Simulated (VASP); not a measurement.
# CePbS3 (Ima2) in VASP: single point with LDA

Aim: the single point of CePbS3 with LDA.

All numbers are computed with VASP 6.6.1; they aren't measurements. Logs are shortened: lines on timing, memory, paths and dates and some standing lists are left out, and cuts for length are marked.

### 1 The cell of the first run

Symmetry: Ima2, No. 46, orthorhombic system. The conventional cell has a = 9.980 Å, b = 7.204 Å, c = 7.210 Å, α = 90.00°, β = 90.00°, γ = 90.00°. Pb (site symmetry m) has 7 S at 2.88 to 3.88 Å within 3.9 Å. Within 3.5 Å of Ce (site symmetry 2) lie 6 S at 2.66 to 2.67 Å. Within 3.5 Å of S (site symmetry m) lie 2 Ce at 2.67 Å and 1 Pb at 3.00 Å. S (site symmetry 1) has 2 Ce at 2.66 Å and 2 Pb at 2.88 to 2.89 Å and 9 S at 3.43 to 3.94 Å within 4.0 Å.

### 2 Single point, LDA

Input file INCAR:

```
PREC = Accurate ; ENCUT = 520
EDIFF = 1E-6 ; ISMEAR = 0
SIGMA = 0.02 ; LREAL = False
LASPH = True ; NELM = 100
ALGO = Normal ; ISIF = 2
LWAVE = False ; LCHARG = False
GGA = CA ; NBANDS = 55
```

Input file KPOINTS:

```
Automatic mesh
0
Gamma
  6 6 6
```

Input file POSCAR:

```
CePbS3
1.0
   -3.6049644484      4.9897772679      3.6018580187
    3.6049644484     -4.9897772679      3.6018580187
    3.6049644484      4.9897772679     -3.6018580187
Pb Ce S
2 2 6
Direct
    0.7977714465      0.0495443175      0.7517728710
    0.2022285535      0.9540014245      0.2517728710
    0.5000000000      0.4985818232     -0.0014181768
    0.0000000000      0.4985818232      0.4985818232
    0.6187416221      0.3631937172      0.2444520951
    0.3812583779      0.6257104730      0.7444520951
    0.8263717842     -0.0014616631      0.3281215388
    0.1704167982     -0.0014616631      0.6721665528
    0.1736282158      0.5017497546      0.1721665528
    0.8295832018      0.5017497546      0.8281215388
```

Potentials or basis: VASP PAW LDA potentials, release 64 (Pb_d, Ce, S).

Command:

```console
$ cat potpaw_LDA.64/Pb_d/POTCAR potpaw_LDA.64/Ce/POTCAR potpaw_LDA.64/S/POTCAR > POTCAR
$ mpirun -np 1 vasp_std > vasp.out
```

OUTCAR:

```text
PREC = Accurate
   ENCUT = 520
   EDIFF = 1E-6
   ISMEAR = 0
   LREAL = False
   LASPH = True
   NELM = 100
   ISIF = 2
   GGA = CA

 ion  position               nearest neighbor table
   1  0.798  0.050  0.752-   9 2.88  10 2.88   7 2.89   8 2.89   6 3.00
   2  0.202  0.954  0.252-   7 2.88   8 2.88   9 2.89  10 2.89   5 3.00
   3  0.500  0.499  0.999-   7 2.66   9 2.66  10 2.66   8 2.66   6 2.67   5 2.67
   4  0.000  0.499  0.499-   8 2.66  10 2.66   9 2.66   7 2.66   5 2.67   6 2.67
   5  0.619  0.363  0.244-   4 2.67   3 2.67   2 3.00
   6  0.381  0.626  0.744-   3 2.67   4 2.67   1 3.00
   7  0.826  0.999  0.328-   3 2.66   4 2.66   2 2.88   1 2.89
   8  0.170  0.999  0.672-   4 2.66   3 2.66   2 2.88   1 2.89
   9  0.174  0.502  0.172-   3 2.66   4 2.66   1 2.88   2 2.89
  10  0.830  0.502  0.828-   4 2.66   3 2.66   1 2.88   2 2.89

  LATTYP: Found a body centered orthorhombic cell.
 ALAT       =     7.2037160374
 B/A-ratio  =     1.0008624520
 C/A-ratio  =     1.3853342475

  Lattice vectors:

 A1 = (   3.6049644484,  -4.9897772679,   3.6018580187)
 A2 = (  -3.6049644484,  -4.9897772679,  -3.6018580187)
 A3 = (   3.6049644484,   4.9897772679,  -3.6018580187)

Analysis of symmetry for initial positions (statically):
=====================================================================
 Subroutine PRICEL returns:
 Original cell was already a primitive cell.

 Routine SETGRP: Setting up the symmetry group for a
 body centered orthorhombic supercell.

 Subroutine GETGRP returns: Found  4 space group operations
 (whereof  2 operations were pure point group operations)
 out of a pool of  8 trial point group operations.

The static configuration has the point symmetry C_2 .
 The point group associated with its full space group is C_2v.

Analysis of symmetry for dynamics (positions and initial velocities):
=====================================================================
 Subroutine PRICEL returns:
 Original cell was already a primitive cell.

 Routine SETGRP: Setting up the symmetry group for a
 body centered orthorhombic supercell.

 Subroutine GETGRP returns: Found  4 space group operations
 (whereof  2 operations were pure point group operations)
 out of a pool of  8 trial point group operations.

The dynamic configuration has the point symmetry C_2 .
 The point group associated with its full space group is C_2v.

 Subroutine INISYM returns: Found  4 space group operations
 (whereof  2 operations are pure point group operations),
 and found     1 'primitive' translations

----------------------------------------------------------------------------------------

                                     Primitive cell

  volume of cell :     259.1605

  direct lattice vectors                    reciprocal lattice vectors
    -3.604964448  4.989777268  3.601858019     0.000000000  0.100204874  0.138817243
     3.604964448 -4.989777268  3.601858019     0.138697623  0.000000000  0.138817243
     3.604964448  4.989777268 -3.601858019     0.138697623  0.100204874  0.000000000

  length of vectors
     7.132112383  7.132112383  7.132112383     0.171205268  0.196232662  0.171108291

  position of ions in fractional coordinates (direct lattice)
     0.797771447  0.049544318  0.751772871
     0.202228553  0.954001424  0.251772871
     0.500000000  0.498581823  0.998581823
     0.000000000  0.498581823  0.498581823
     0.618741622  0.363193717  0.244452095
     0.381258378  0.625710473  0.744452095
     0.826371784  0.998538337  0.328121539
     0.170416798  0.998538337  0.672166553
     0.173628216  0.501749755  0.172166553
     0.829583202  0.501749755  0.828121539

  ion indices of the primitive-cell ions
   primitive index   ion index
                 1           1
                 2           2
                 3           3
                 4           4
                 5           5
                 6           6
                 7           7
                 8           8
                 9           9
                10          10

----------------------------------------------------------------------------------------

 KPOINTS: Automatic mesh

Automatic generation of k-mesh.
 Grid dimensions read from file:
 generate k-points for:    6    6    6

 Generating k-lattice:

  Cartesian coordinates                     Fractional coordinates (reciprocal lattice)
     0.000000000  0.016700812  0.023136207     0.166666667  0.000000000  0.000000000
     0.023116271  0.000000000  0.023136207     0.000000000  0.166666667  0.000000000
     0.023116271  0.016700812  0.000000000     0.000000000  0.000000000  0.166666667

  Length of vectors
     0.028534211  0.032705444  0.028518049

  Shift w.r.t. Gamma in fractional coordinates (k-lattice)
     0.000000000  0.000000000  0.000000000

 Subroutine IBZKPT returns following result:
 ===========================================

 Found     46 irreducible k-points:

 Following reciprocal coordinates:
            Coordinates               Weight
  0.000000  0.000000  0.000000      1.000000
  0.166667  0.000000  0.000000      4.000000
  0.333333 -0.000000  0.000000      4.000000
  0.500000  0.000000  0.000000      2.000000
  0.000000  0.166667  0.000000      4.000000
  0.166667  0.166667  0.000000      8.000000
[... 16 lines left out ...]
 -0.166667  0.166667  0.166667      2.000000
  0.166667  0.333333  0.166667      4.000000
 [... further k-points ...]
   k-points           NKPTS =     46   k-points in BZ     NKDIM =     46   number of bands    NBANDS=     55
   number of dos      NEDOS =    301   number of ions     NIONS =     10
   total plane-waves  NPLWV = 157464
   dimension x,y,z NGX =    54 NGY =   54 NGZ =   54
   dimension x,y,z NGXF=   108 NGYF=  108 NGZF=  108
   ions per type =               2   2   6
   NGX,Y,Z   is equivalent  to a cutoff of  12.59, 12.59, 12.59 a.u.
   NGXF,Y,Z  is equivalent  to a cutoff of  25.17, 25.17, 25.17 a.u.
 SYSTEM =  unknown system
   PREC   = accura    normal or accurate (medium, high low for compatibility)
   ISTART =      0    job   : 0-new  1-cont  2-samecut
   ICHARG =      2    charge: 1-file 2-atom 10-const
   ISPIN  =      1    spin polarized calculation?
   LNONCOLLINEAR =      F non collinear calculations
   LSORBIT =      F    spin-orbit coupling
   LASPH  =      T    aspherical Exc in radial PAW
   ENCUT  =  520.0 eV  38.22 Ry    6.18 a.u.  13.26 13.26 13.26*2*pi/ulx,y,z
   NELM   =    100;   NELMIN=  2; NELMDL= -5     # of ELM steps
   EDIFF  = 0.1E-05   stopping-criterion for ELM
   LREAL  =      F    real-space projection
   EDIFFG = 0.1E-04   stopping-criterion for IOM
   NSW    =      0    number of steps for IOM
   IBRION =     -1    ionic relax: 0-MD 1-quasi-New 2-CG
   NFREE  =      0    steps in history (QN), initial steepest desc. (CG)
   ISIF   =      2    stress and relaxation
   ISYM   =      2    0-nonsym 1-usesym 2-fastsym
   POTIM  = 0.5000    time-step for ionic-motion
   TEBEG  =    0.0;   TEEND  =   0.0 temperature during run
   PSTRESS=    0.0 pullay stress
   NELECT =      88.0000    total number of electrons
   NUPDOWN=      -1.0000    fix difference up-down
   EMIN   =  10.00;   EMAX   =-10.00  energy-range for DOS
   EFERMI =   0.00;   METHOD = LEGACY
   ISMEAR =     0;   SIGMA  =   0.02  broadening in eV -4-tet -1-fermi 0-gaus
   EFERMI_NEDOS =   21; number of points for ismear=-14 and -15
   IALGO  =     38    algorithm
   IMIX   =      4    mixing-type and parameters
     AMIX     =   0.40;   BMIX     =  1.00
     AMIX_MAG =   1.60;   BMIX_MAG =  1.00
  volume/ion in A,a.u.               =      25.92       174.89
  Fermi-wavevector in a.u.,A,eV,Ry     =   1.142123  2.158299 17.748046  1.304445
  Thomas-Fermi vector in A             =   2.278821
   LORBIT       =      0    0 simple, 1 ext, 2 COOP (PROOUT), +10 PAW based schemes
   GGA     = CA    functional components
   LHFCALC =     F    Hartree Fock is set to
   AEXX    =    0.0000 exact exchange contribution
   IVDW    =     0    specifies the selected vdW correction
   LEPSILON=     F    determine dielectric tensor
   LRPA    =     F    only Hartree local field effects (RPA)
 non-spin polarized calculation
 Gauss-broadening in eV      SIGMA  =   0.02
  energy-cutoff  :      520.00
  volume of cell :      259.16
 maximum number of plane-waves:      7022
 NGX is ok and might be reduce to    54
   NGX = 27   NGY = 27   NGZ = 27

 number of electron      88.0000000 magnetization

 Free energy of the ion-electron system (eV)
  ---------------------------------------------------
  ext. energy  EPLUGINS =         0.00000000
  ---------------------------------------------------
  free energy    TOTEN  =       -61.60489698 eV

  energy without entropy =      -61.60489698  energy(sigma->0) =      -61.60489698

 E-fermi :   4.3081     XC(G=0):  -9.8236

 val. band max:        4.1183311110   @ k =   0.1667   0.0000   0.0000
 cond. band min:       5.0351628456   @ k =   0.0000   0.5000   0.0000
 fundamental gap:      0.9168317346
 Fermi energy:         4.3081122369

 k-point     1 :       0.0000    0.0000    0.0000
  band No.  band energies     occupation
      1     -29.2033      2.00000
      2     -29.1946      2.00000
      3     -12.6369      2.00000
      4     -12.5381      2.00000
      5     -12.4478      2.00000
      6     -12.2948      2.00000
[... 47 lines left out ...]
     54       5.5269      0.00000
     55       5.6014      0.00000

 k-point     2 :       0.1667    0.0000    0.0000
  band No.  band energies     occupation
      1     -29.2028      2.00000
      2     -29.1952      2.00000
      3     -12.6172      2.00000
      4     -12.5197      2.00000
      5     -12.4334      2.00000
      6     -12.3169      2.00000
[... 47 lines left out ...]
     54       5.4927      0.00000
     55       5.5060      0.00000
[... 1216 lines left out ...]
     54       5.3550      0.00000
     55       5.5016      0.00000

 k-point    24 :       0.1667    0.3333    0.1667
  band No.  band energies     occupation
      1     -29.1997      2.00000
      2     -29.1982      2.00000
      3     -12.6004      2.00000
      4     -12.5914      2.00000
      5     -12.3670      2.00000
      6     -12.2630      2.00000
[... 47 lines left out ...]
     54       5.4169      0.00000
     55       5.5683      0.00000

 [... further k-points ...]
[... 5 lines left out ...]
  --------------------------------------------------------------------------------------
  -------------------------------------------------------------------------------------
  Total       -0.0484131     -0.0230923      0.0172644      0.0000000      0.0000000      0.0000000
  in kB       -0.2992987     -0.1427608      0.1067315      0.0000000      0.0000000      0.0000000
  external PRESSURE =      -0.1117760 kB  Pullay stress =       0.0000000 kB

 VOLUME and BASIS-vectors are now :
 -----------------------------------------------------------------------------
  energy-cutoff  :      520.00
  volume of cell :      259.16
      direct lattice vectors                 reciprocal lattice vectors
    -3.604964448  4.989777268  3.601858019     0.000000000  0.100204874  0.138817243
     3.604964448 -4.989777268  3.601858019     0.138697623  0.000000000  0.138817243
     3.604964448  4.989777268 -3.601858019     0.138697623  0.100204874  0.000000000

 POSITION                                       TOTAL-FORCE (eV/Angst)
 -----------------------------------------------------------------------------------
      0.01278      7.48467      0.34413         0.018702      0.000000     -0.005574
      3.61775     -2.49489      3.25773         0.018702     -0.000000      0.005574
      3.59474      4.98978      0.00000        -0.010133     -0.000000      0.000000
      3.59474      0.00000      0.00000        -0.010133     -0.000000      0.000000
     -0.04000      2.49489      2.65631        -0.009250      0.000000     -0.000143
      3.56496      2.49489      0.94555        -0.009250      0.000000      0.000143
      1.80352      0.77818      5.39122         0.000340      0.000272     -0.002630
      5.40849     -0.77818      1.78936         0.000340     -0.000272     -0.002630
      1.80352     -0.77818      1.81250         0.000340     -0.000272      0.002630
      1.80352      5.76796      1.81250         0.000340      0.000272      0.002630
 -----------------------------------------------------------------------------------
    total drift:                               -0.000562     -0.000001      0.000001

  FREE ENERGIE OF THE ION-ELECTRON SYSTEM (eV)
  ---------------------------------------------------
  free  energy   TOTEN  =       -61.6048969763 eV

  energy  without entropy=      -61.6048969763  energy(sigma->0) =      -61.60489698
```

Run time: 29 min. Hardware: 1 thread of Intel Xeon 6975P-C (Granite Rapids), shared host; peak memory 0.7 GiB.

Results:

| Property | Result |
| --- | --- |
| Free energy | -61.6049 eV |
| Pressure | 0.0 GPa |
| Largest force | 0.020 eV/Å |
| Band gap on the k mesh | 0.92 eV (least direct gap 1.02 eV) |

Forces on the atoms (eV/Å):
```
Pb   0.019  0.000 -0.006
Pb   0.019  0.000  0.006
Ce  -0.010  0.000  0.000
Ce  -0.010  0.000  0.000
S   -0.009  0.000  0.000
S   -0.009  0.000  0.000
S    0.000  0.000 -0.003
S    0.000  0.000 -0.003
S    0.000  0.000  0.003
S    0.000  0.000  0.003
```

Caveat: spin-orbit coupling is left out, which moves the levels of the heavy elements; semilocal functionals describe open f shells poorly, which spoils levels, moments and volumes. Spin polarisation is off, so any magnetic state and its effect on volume and gap are missing.
